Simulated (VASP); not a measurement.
Input:

```
CELL_PARAMETERS angstrom
      0.00000     2.31182     2.31182
      2.31182     0.00000     2.31182
      2.31182     2.31182     0.00000
ATOMIC_POSITIONS crystal
  Li 0.25000 0.25000 0.25000
  Li 0.75000 0.75000 0.75000
  O  0.00000 0.00000 0.00000
```

Computed with PBE GGA, VASP's PBE PAW potentials (set 64) (plane waves; VASP). Numerical set-up: 600 eV cut-off, 10×10×10 Γ-centred mesh, Gaussian smearing of 0.050 eV, potentials Li_sv O.

Each row applies one change to this cell, which was relaxed at other settings and keeps the small stress of the first row; at a fixed cut-off the stress holds a Pulay part, so it need not integrate to ΔE exactly. Stress is in GPa, positive when the cell is compressed; gaps are those on the k-mesh, and 0.00 means metallic.

| change | ΔE (meV/atom) | σxx | σyy | σzz | largest shear component, with its sign (GPa) | largest force (eV/Å) | gap (eV) |
|---|---|---|---|---|---|---|---|
| none | 0.0 | -0.19 | -0.19 | -0.19 | 0.00 | 0.000 | 4.97 |
| atom 2 (Li) moved by 0.200 Å along z | 32.3 | 0.61 | 0.61 | 1.96 | 0.45 | 0.977 | 4.79 |
| uniaxial strain of +3.0 % along y | 4.0 | -0.66 | -6.07 | -0.66 | 0.00 | 0.000 | 4.85 |
| uniaxial strain of -2.0 % along z | 2.5 | 0.27 | 0.27 | 4.01 | 0.00 | 0.000 | 4.93 |
| uniaxial strain of -2.0 % along x | 2.5 | 4.01 | 0.27 | 0.27 | 0.00 | 0.000 | 4.93 |
| uniaxial strain of +1.5 % along y | 0.8 | -0.46 | -3.19 | -0.46 | 0.00 | 0.000 | 4.91 |
| atom 3 (O) moved by 0.100 Å along x | 8.5 | 0.06 | 0.48 | 0.48 | 0.00 | 0.511 | 4.94 |
| atom 3 (O) moved by -0.150 Å along z | 19.1 | 1.32 | 1.32 | 0.37 | 0.00 | 0.761 | 4.91 |
| atom 1 (Li) moved by 0.100 Å along x | 8.0 | 0.36 | 0.01 | 0.01 | -0.15 | 0.483 | 4.88 |

Failed runs are left out, and for metals the shear rows, which the mesh's noise covers.

The compound is Li2O in the antifluorite structure.
